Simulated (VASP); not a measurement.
# SO₂F₂: self-consistent run

SO₂F₂, molecule in box, 5 atoms in the cell. PBE; PAW potentials O, S, F (PBE set).

The cell is changed on purpose: last atom moved by 0.04 Å along z.

What the run is for: energy.

## Input

INCAR:
```
SYSTEM = SO2F2
GGA      = PE             ! functional
ISMEAR   = 0              ! smearing method
SIGMA    = 0.03           ! smearing width, eV
LWAVE    = .False.        ! write WAVECAR
LCHARG   = .False.        ! write CHGCAR
ISIF     = 0              ! what is computed and relaxed
PREC     = Accurate       ! precision mode
LASPH    = .True.         ! aspherical terms in the spheres
LREAL    = .False.        ! projectors in reciprocal space
ALGO     = Normal         ! electronic algorithm
EDIFF    = 1E-8           ! SCF threshold, eV
NELM     = 120            ! most SCF steps
GGA_COMPAT= .False.      
ENCUT    = 720            ! plane-wave cutoff, eV
EFERMI   = MIDGAP       
NELMDL   = -8           
NBANDS   = 42             ! bands
ADDGRID  = .False.       
```

KPOINTS:
```
k-points
0
Gamma
  1 1 1
```

POSCAR:
```
SO2F2
1.0
   12.0000000000      0.0000000000      0.0000000000
    0.0000000000     12.0000000000      0.0000000000
    0.0000000000      0.0000000000     12.0000000000
O S F
2 1 2
Direct
    0.4692041700      0.4676750000      0.5969625000
    0.5956875000      0.4084166700      0.4435958300
    0.5074625000      0.4721916700      0.4864791700
    0.4064791700      0.4579666700      0.4087041700
    0.5289375000      0.5950833300      0.4600375000
```

Commands:
```
cat potpaw_PBE.64/O/POTCAR potpaw_PBE.64/S/POTCAR potpaw_PBE.64/F/POTCAR > POTCAR
mpirun -np 1 vasp_gam > vasp.out
```

## Result

- Gap on the mesh (eV): 7.239
- Fermi level (eV): -4.975

Levels at the zone centre (eV from the valence top there):

| 1 | 2 | 3 |
|---|---|---|
| -0.409 | 0.000 | 7.239 |

The largest force is 1.519 eV/A.

VASP 6.6.1 took 262 s on 1 core (Intel Xeon 6975P-C (Granite Rapids)), a shared host.
